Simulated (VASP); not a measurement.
# CaAlGeH (a cell with a defect) in VASP: a series of runs

Runs on CaAlGeH (a cell with a defect). Level: PBE. Tasks: single point.

Program: VASP 6.6.1. These are calculated values, not measurements. Logs are shortened: lines on timing, memory, paths and dates and some standing lists are left out, and cuts for length are marked.

## 1. The structure

The cell holds a defect, 4 atoms: a = 3.997 Å, b = 4.045 Å, c = 4.681 Å, α = 85.75°, β = 87.40°, γ = 63.02°.

The cell was built by a generator and needn't be a form met in nature.

## 2. Single point, PBE

INCAR

```
SYSTEM = CaAlGeH
PREC = Accurate
ENCUT = 520
EDIFF = 1E-6
ISMEAR = 1
SIGMA = 0.15
LREAL = .FALSE.
LASPH = .TRUE.
NELM = 100
ALGO = Normal
ISIF = 2
LWAVE = .FALSE.
LCHARG = .FALSE.
GGA = PE
NBANDS = 22
```

KPOINTS

```
regular mesh
0
G
  4 4 3
  0 0 0
```

POSCAR

```
CaAlGeH
1.0
    2.0788700000      3.4129300000      0.0925690000
   -2.1246170000      3.4393420000      0.1504650000
   -0.0669430000      0.1622410000      4.6778200000
Al H Ge Ca
1 1 1 1
Direct
    0.6670974651      0.6820137191      0.5674374517
    0.6292249266      0.6723448619      0.9395679843
    0.3714167166      0.3107415945      0.4212568230
    0.9280422895      0.0777620348      0.0118120382
```

Potentials or basis: VASP PAW PBE potentials, release 64 (Al, H, Ge_d, Ca_sv).

On the command line:

```console
> cat potpaw_PBE.64/Al/POTCAR potpaw_PBE.64/H/POTCAR potpaw_PBE.64/Ge_d/POTCAR potpaw_PBE.64/Ca_sv/POTCAR > POTCAR
> mpirun -np 1 vasp_std > vasp.out
```

OUTCAR:

```text
SYSTEM = CaAlGeH
   PREC = Accurate
   ENCUT = 520
   EDIFF = 1E-6
   ISMEAR = 1
   LREAL = .FALSE.
   LASPH = .TRUE.
   NELM = 100
   ISIF = 2
   GGA = PE

 ion  position               nearest neighbor table
   1  0.667  0.682  0.567-   2 1.74   3 2.33   3 2.44   3 2.61   4 2.92   4 3.19
   2  0.629  0.672  0.940-   1 1.74
   3  0.371  0.311  0.421-   1 2.33   1 2.44   1 2.61   4 2.74
   4  0.928  0.078  0.012-   3 2.74   1 2.92   1 3.19

  LATTYP: Found a triclinic cell.
 ALAT       =     8.5010815033
 B/A-ratio  =     0.4702100749
 C/A-ratio  =     1.0384571367
 COS(alpha) =     0.0130375075
 COS(beta)  =     0.6874790485
 COS(gamma) =     0.6996134066

  Lattice vectors:

 A1 = (   6.3493000000,   3.2242770000,  -4.6431470000)
 A2 = (   2.0788700000,   3.4129300000,   0.0925690000)
 A3 = (   6.3950470000,  -3.6279950000,  -4.8861810000)

Analysis of symmetry for initial positions (statically):
=====================================================================
 Subroutine PRICEL returns:
 Original cell was already a primitive cell.

 Routine SETGRP: Setting up the symmetry group for a
 triclinic supercell.

 Subroutine GETGRP returns: Found  1 space group operations
 (whereof  1 operations were pure point group operations)
 out of a pool of  2 trial point group operations.

The static configuration has the point symmetry C_1 .

Analysis of symmetry for dynamics (positions and initial velocities):
=====================================================================
 Subroutine PRICEL returns:
 Original cell was already a primitive cell.

 Routine SETGRP: Setting up the symmetry group for a
 triclinic supercell.

 Subroutine GETGRP returns: Found  1 space group operations
 (whereof  1 operations were pure point group operations)
 out of a pool of  2 trial point group operations.

The dynamic configuration has the point symmetry C_1 .

 Subroutine INISYM returns: Found  1 space group operations
 (whereof  1 operations are pure point group operations),
 and found     1 'primitive' translations

----------------------------------------------------------------------------------------

                                     Primitive cell

  volume of cell :      67.2701

  direct lattice vectors                    reciprocal lattice vectors
     2.078870000  3.412930000  0.092569000     0.238801662  0.147591628 -0.001701501
    -2.124617000  3.439342000  0.150465000    -0.237104660  0.144652331 -0.008410122
    -0.066943000  0.162241000  4.677820000     0.002900993 -0.007573511  0.214078980

  length of vectors
     3.997294170  4.045455537  4.681111349     0.280735494  0.277873437  0.214232546

  position of ions in fractional coordinates (direct lattice)
     0.667097465  0.682013719  0.567437452
     0.629224927  0.672344862  0.939567984
     0.371416717  0.310741595  0.421256823
     0.928042289  0.077762035  0.011812038

  ion indices of the primitive-cell ions
   primitive index   ion index
                 1           1
                 2           2
                 3           3
                 4           4

----------------------------------------------------------------------------------------

 KPOINTS: regular mesh

Automatic generation of k-mesh.
 Grid dimensions read from file:
 generate k-points for:    4    4    3

 Generating k-lattice:

  Cartesian coordinates                     Fractional coordinates (reciprocal lattice)
     0.059700415  0.036897907 -0.000425375     0.250000000 -0.000000000  0.000000000
    -0.059276165  0.036163083 -0.002102530     0.000000000  0.250000000  0.000000000
     0.000966998 -0.002524504  0.071359660    -0.000000000  0.000000000  0.333333333

  Length of vectors
     0.070183873  0.069468359  0.071410849

  Shift w.r.t. Gamma in fractional coordinates (k-lattice)
     0.000000000  0.000000000  0.000000000

 Subroutine IBZKPT returns following result:
 ===========================================

 Found     26 irreducible k-points:

 Following reciprocal coordinates:
            Coordinates               Weight
  0.000000  0.000000  0.000000      1.000000
  0.250000  0.000000  0.000000      2.000000
  0.500000  0.000000  0.000000      1.000000
  0.000000  0.250000 -0.000000      2.000000
  0.250000  0.250000  0.000000      2.000000
  0.500000  0.250000  0.000000      2.000000
[... 16 lines left out ...]
 -0.000000 -0.250000  0.333333      2.000000
  0.250000 -0.250000  0.333333      2.000000
 [... further k-points ...]
   k-points           NKPTS =     26   k-points in BZ     NKDIM =     26   number of bands    NBANDS=     22
   number of dos      NEDOS =    301   number of ions     NIONS =      4
   total plane-waves  NPLWV =  32400
   dimension x,y,z NGX =    30 NGY =   30 NGZ =   36
   dimension x,y,z NGXF=    60 NGYF=   60 NGZF=   72
   ions per type =               1   1   1   1
   NGX,Y,Z   is equivalent  to a cutoff of  12.48, 12.33, 12.79 a.u.
   NGXF,Y,Z  is equivalent  to a cutoff of  24.95, 24.66, 25.57 a.u.
 SYSTEM =  CaAlGeH
   PREC   = accura    normal or accurate (medium, high low for compatibility)
   ISTART =      0    job   : 0-new  1-cont  2-samecut
   ICHARG =      2    charge: 1-file 2-atom 10-const
   ISPIN  =      1    spin polarized calculation?
   LNONCOLLINEAR =      F non collinear calculations
   LSORBIT =      F    spin-orbit coupling
   LASPH  =      T    aspherical Exc in radial PAW
   ENCUT  =  520.0 eV  38.22 Ry    6.18 a.u.   7.43  7.52  8.70*2*pi/ulx,y,z
   NELM   =    100;   NELMIN=  2; NELMDL= -5     # of ELM steps
   EDIFF  = 0.1E-05   stopping-criterion for ELM
   LREAL  =      F    real-space projection
   EDIFFG = 0.1E-04   stopping-criterion for IOM
   NSW    =      0    number of steps for IOM
   IBRION =     -1    ionic relax: 0-MD 1-quasi-New 2-CG
   NFREE  =      0    steps in history (QN), initial steepest desc. (CG)
   ISIF   =      2    stress and relaxation
   ISYM   =      2    0-nonsym 1-usesym 2-fastsym
   POTIM  = 0.5000    time-step for ionic-motion
   TEBEG  =    0.0;   TEEND  =   0.0 temperature during run
   PSTRESS=    0.0 pullay stress
   NELECT =      28.0000    total number of electrons
   NUPDOWN=      -1.0000    fix difference up-down
   EMIN   =  10.00;   EMAX   =-10.00  energy-range for DOS
   EFERMI =   0.00;   METHOD = LEGACY
   ISMEAR =     1;   SIGMA  =   0.15  broadening in eV -4-tet -1-fermi 0-gaus
   EFERMI_NEDOS =   21; number of points for ismear=-14 and -15
   IALGO  =     38    algorithm
   IMIX   =      4    mixing-type and parameters
     AMIX     =   0.40;   BMIX     =  1.00
     AMIX_MAG =   1.60;   BMIX_MAG =  1.00
  volume/ion in A,a.u.               =      16.82       113.49
  Fermi-wavevector in a.u.,A,eV,Ry     =   1.222325  2.309860 20.328183  1.494079
  Thomas-Fermi vector in A             =   2.357476
   LORBIT       =      0    0 simple, 1 ext, 2 COOP (PROOUT), +10 PAW based schemes
   GGA     = PE    functional components
   LHFCALC =     F    Hartree Fock is set to
   AEXX    =    0.0000 exact exchange contribution
   IVDW    =     0    specifies the selected vdW correction
   LEPSILON=     F    determine dielectric tensor
   LRPA    =     F    only Hartree local field effects (RPA)
 non-spin polarized calculation
 Methfessel and Paxton  Order N= 1 SIGMA  =   0.15
  energy-cutoff  :      520.00
  volume of cell :       67.27
 maximum number of plane-waves:      1826
 NGX is ok and might be reduce to    30
   NGX = 15   NGY = 15   NGZ = 17

 number of electron      28.0000000 magnetization

 Free energy of the ion-electron system (eV)
  ---------------------------------------------------
  ext. energy  EPLUGINS =         0.00000000
  ---------------------------------------------------
  free energy    TOTEN  =       -14.79855889 eV

  energy without entropy =      -14.79986559  energy(sigma->0) =      -14.79899445

 E-fermi :   5.3703     XC(G=0):  -9.8479

 val. band max:        5.1014275833   @ k =   0.0000   0.0000   0.3333
 cond. band min:       5.4969195657   @ k =   0.5000   0.5000   0.3333
 fundamental gap:      0.3954919825
 Fermi energy:         5.3702642604

 k-point     1 :       0.0000    0.0000    0.0000
  band No.  band energies     occupation
      1     -35.8375      2.00000
      2     -18.6553      2.00000
      3     -18.6426      2.00000
      4     -18.6145      2.00000
      5     -18.6071      2.00000
      6     -18.5987      2.00000
[... 14 lines left out ...]
     21       9.3157      0.00000
     22      10.4345      0.00000

 k-point     2 :       0.2500    0.0000    0.0000
  band No.  band energies     occupation
      1     -35.8344      2.00000
      2     -18.6571      2.00000
      3     -18.6399      2.00000
      4     -18.6143      2.00000
      5     -18.6063      2.00000
      6     -18.5997      2.00000
[... 14 lines left out ...]
     21      10.7966      0.00000
     22      11.2905      0.00000

 k-point     3 :       0.5000    0.0000    0.0000
  band No.  band energies     occupation
      1     -35.8312      2.00000
      2     -18.6588      2.00000
      3     -18.6372      2.00000
      4     -18.6143      2.00000
      5     -18.6058      2.00000
      6     -18.5999      2.00000
[... 14 lines left out ...]
     21      11.5194      0.00000
     22      12.4776      0.00000
[... 476 lines left out ...]
 k-point    23 :      -0.0000   -0.2500    0.3333
  band No.  band energies     occupation
      1     -35.8341      2.00000
      2     -18.6546      2.00000
      3     -18.6411      2.00000
      4     -18.6150      2.00000
      5     -18.6072      2.00000
      6     -18.5980      2.00000
[... 14 lines left out ...]
     21      10.7921      0.00000
     22      11.2021      0.00000

 k-point    24 :       0.2500   -0.2500    0.3333
  band No.  band energies     occupation
      1     -35.8310      2.00000
      2     -18.6547      2.00000
      3     -18.6388      2.00000
      4     -18.6147      2.00000
      5     -18.6064      2.00000
      6     -18.5981      2.00000
[... 14 lines left out ...]
     21      10.9600      0.00000
     22      11.1347      0.00000

 [... further k-points ...]

------------------------ aborting loop because EDIFF is reached ----------------------------------------

  FORCE on cell =-STRESS in cart. coord.  units (eV):
  Direction    XX          YY          ZZ          XY          YZ          ZX
  --------------------------------------------------------------------------------------
  -------------------------------------------------------------------------------------
  Total        2.6152283      3.6183159      1.8763911     -1.5587181     -1.5196755      0.8192835
  in kB       62.2871035     86.1777215     44.6901573    -37.1241134    -36.1942335     19.5129405
  external PRESSURE =      64.3849941 kB  Pullay stress =       0.0000000 kB

 VOLUME and BASIS-vectors are now :
 -----------------------------------------------------------------------------
  energy-cutoff  :      520.00
  volume of cell :       67.27
      direct lattice vectors                 reciprocal lattice vectors
     2.078870000  3.412930000  0.092569000     0.238801662  0.147591628 -0.001701501
    -2.124617000  3.439342000  0.150465000    -0.237104660  0.144652331 -0.008410122
    -0.066943000  0.162241000  4.677820000     0.002900993 -0.007573511  0.214078980

 POSITION                                       TOTAL-FORCE (eV/Angst)
 -----------------------------------------------------------------------------------
     -0.10019      4.71450      2.81874         0.962741     -0.295942     -0.151840
     -0.18330      4.61236      4.55454        -0.094207      0.323228     -0.210343
      0.08372      2.40471      2.05170        -2.218733     -0.181593      0.559333
      1.76327      3.43671      0.15286         1.350199      0.154307     -0.197150
 -----------------------------------------------------------------------------------
    total drift:                                0.000789      0.000363     -0.000779

  FREE ENERGIE OF THE ION-ELECTRON SYSTEM (eV)
  ---------------------------------------------------
  free  energy   TOTEN  =       -14.7985588858 eV

  energy  without entropy=      -14.7998655851  energy(sigma->0) =      -14.79899445
```

Wall time 42 s (1 thread of Intel Xeon Platinum 8488C (Sapphire Rapids), shared host); peak memory 0.21 GiB.

Results:

| Quantity | Value |
| --- | --- |
| Free energy | -14.7986 eV |
| Pressure | 6.4 GPa |
| Largest force | 2.295 eV/Å |
| Band gap on the k mesh | 0.40 eV, indirect (least direct gap 1.13 eV) |

Forces on the atoms (eV/Å):
```
Al   0.963 -0.296 -0.152
H   -0.094  0.323 -0.210
Ge  -2.219 -0.182  0.559
Ca   1.350  0.154 -0.197
```

Stress tensor (GPa, compression positive):
```
 6.23 -3.71  1.95
-3.71  8.62 -3.62
 1.95 -3.62  4.47
```

Levels at points of the mesh, in eV from the valence-band top:
```tsv
k point	band 12	band 13	band 14	band 15	band 16	band 17
(0.00, 0.00, 0.00)	-2.13	-0.99	-0.10	1.31	2.79	3.39
(0.50, 0.00, 0.00)	-3.72	-1.67	-1.26	0.93	1.99	2.56
(0.00, 0.50, 0.00)	-3.23	-1.30	-0.97	0.40	2.10	2.41
(0.50, 0.50, 0.00)	-3.44	-2.08	-0.71	0.42	1.52	2.27
```

Caveat: the k mesh is coarse (spacing up to 0.45 Å⁻¹), so the values aren't converged.

## 3. Single point, PBE

This run uses another cell than the first one, of 17.93 Å³/atom, 1.066 times its volume.

INCAR

```
  PREC = Accurate
  ENCUT = 520
  EDIFF = 1E-6
  ISMEAR = 1
  SIGMA = 0.15
  LREAL = False
  LASPH = True
  NELM = 80
  ALGO = Normal
  ISIF = 2
  LWAVE = False
  LCHARG = False
  GGA = PE
  NBANDS = 22
```

KPOINTS

```
Automatic mesh
0
Gamma
  4 4 3
```

POSCAR

```
CaAlGeH
1.0
    2.1236380000      3.4864270000      0.0945620000
   -2.1703700000      3.5134070000      0.1537060000
   -0.0683850000      0.1657350000      4.7785550000
Al H Ge Ca
1 1 1 1
Direct
    0.6748668460      0.6787700965      0.5765975708
    0.6227077629      0.6588004546      0.9258920167
    0.3679021421      0.3148768864      0.4207884959
    0.9259622120      0.0758332454      0.0036461099
```

Potentials or basis: VASP PAW PBE potentials, release 64 (Al, H, Ge_d, Ca_sv).

On the command line:

```console
> cat potpaw_PBE.64/Al/POTCAR potpaw_PBE.64/H/POTCAR potpaw_PBE.64/Ge_d/POTCAR potpaw_PBE.64/Ca_sv/POTCAR > POTCAR
> mpirun -np 1 vasp_std > vasp.out
```

Run time: 46 s. Hardware: 1 thread of Intel Xeon Platinum 8488C (Sapphire Rapids), shared host; peak memory 0.21 GiB.

The run converged. Its results:

| Property | Result |
| --- | --- |
| Free energy | -14.9043 eV |
| Pressure | 2.2 GPa |
| Largest force | 1.588 eV/Å |
| Band gap on the k mesh | 0.30 eV, indirect (least direct gap 1.05 eV) |

Forces in eV/Å, atoms in the order of the input:
```
Al   0.483 -0.327 -0.946
H   -0.117  0.358  0.220
Ge  -1.479 -0.100  0.569
Ca   1.113  0.069  0.158
```

Stress tensor (GPa, compression positive):
```
 0.67 -2.72  1.81
-2.72  3.35 -2.83
 1.81 -2.83  2.61
```

Levels at points of the mesh, in eV from the valence-band top:
| k point | band 11 | band 12 | band 13 | band 14 | band 15 | band 16 | band 17 | band 18 |
| --- | --- | --- | --- | --- | --- | --- | --- | --- |
| (0.00, 0.00, 0.00) | -5.24 | -2.05 | -0.93 | -0.17 | 1.15 | 2.63 | 2.98 | 3.27 |
| (0.50, 0.00, 0.00) | -6.59 | -3.80 | -1.58 | -1.21 | 0.90 | 1.75 | 2.32 | 2.96 |
| (0.00, 0.50, 0.00) | -7.07 | -3.37 | -1.29 | -1.02 | 0.51 | 1.88 | 2.13 | 2.86 |
| (0.50, 0.50, 0.00) | -6.91 | -3.41 | -2.03 | -0.75 | 0.30 | 1.35 | 2.08 | 2.84 |

Caveat: the k mesh is coarse (spacing up to 0.44 Å⁻¹), so the values aren't converged. As with any semilocal functional, this PBE gap is likely too small.

## 4. Single point, PBE

This run uses another cell than the first one, of 19.21 Å³/atom, 1.142 times its volume.

INCAR

```
  ALGO = Normal
  EDIFF = 1E-7
  ENCUT = 520
  GGA = PE
  ISIF = 2
  ISMEAR = 1
  LASPH = True
  LCHARG = False
  LREAL = False
  LWAVE = False
  NBANDS = 22
  NELM = 80
  PREC = Accurate
  SIGMA = 0.15
```

KPOINTS

```
k-points
0
Gamma
  4 4 3
```

POSCAR

```
CaAlGeH
1.0
    2.1729630000      3.5674050000      0.0967580000
   -2.2207810000      3.5950120000      0.1572760000
   -0.0699730000      0.1695850000      4.8895460000
Al H Ge Ca
1 1 1 1
Direct
    0.6818182991      0.6752994888      0.5840919019
    0.6192290462      0.6712466761      0.9295005393
    0.3615838641      0.3209555094      0.4205973867
    0.9240605483      0.0727154401     -0.0036683660
```

On the command line:

```console
> cat potpaw_PBE.64/Al/POTCAR potpaw_PBE.64/H/POTCAR potpaw_PBE.64/Ge_d/POTCAR potpaw_PBE.64/Ca_sv/POTCAR > POTCAR
> mpirun -np 1 vasp_std > vasp.out
```

It took 47 s on 1 thread of Intel Xeon Platinum 8488C (Sapphire Rapids), shared host; peak memory 0.21 GiB.

The run converged. Its results:

```yaml
Free_energy: -14.9069 eV
Pressure: -1.9 GPa
Largest_force: 1.167 eV/Å
Band_gap_on_the_k_mesh: 0.22 eV, indirect (least direct gap 1.01 eV)
```

Forces in eV/Å, atoms in the order of the input:
```
Al   0.028 -0.342 -1.115
H    0.068  0.255  0.100
Ge  -0.867  0.020  0.656
Ca   0.771  0.066  0.359
```

Stress tensor (GPa, compression positive):
```
-3.97 -1.84  1.71
-1.84 -0.88 -2.24
 1.71 -2.24 -0.71
```

Levels at points of the mesh, in eV from the valence-band top:
```csv
k point,band 10,band 11,band 12,band 13,band 14,band 15,band 16,band 17,band 18,band 19
"(0.00, 0.00, 0.00)",-10.00,-5.27,-2.02,-0.89,-0.21,1.00,2.48,2.68,3.05,3.20
"(0.50, 0.00, 0.00)",-8.46,-6.56,-3.71,-1.47,-1.20,0.90,1.53,2.03,2.67,3.72
"(0.00, 0.50, 0.00)",-8.36,-6.91,-3.29,-1.29,-1.10,0.57,1.56,1.96,2.69,3.72
"(0.50, 0.50, 0.00)",-8.22,-6.75,-3.31,-1.96,-0.79,0.22,1.19,1.83,2.64,3.83
```

Caveat: the k mesh is coarse (spacing up to 0.43 Å⁻¹), so the values aren't converged.

## 5. Overview

| cell | gap on the mesh (eV) | pressure (GPa) | largest force (eV/Å) |
| --- | --- | --- | --- |
| P1, 16.82 Å³/atom | 0.40 | 6.4 | 2.30 |
| P1, 17.93 Å³/atom | 0.30 | 2.2 | 1.59 |
| P1, 19.21 Å³/atom | 0.22 | -1.9 | 1.17 |

Alike in all rows: task single point; level PBE; potentials or basis VASP PAW PBE potentials, release 64 (Al, H, Ge_d, Ca_sv); no spin polarisation; k mesh 4 × 4 × 3; cutoff (eV) 520; smearing methfessel-paxton 0.15 eV; the mesh is coarse, so values aren't converged.

Caveats: all runs use coarse meshes.

Total energies depend on the potentials used, so only differences within one code and one set of settings carry meaning.
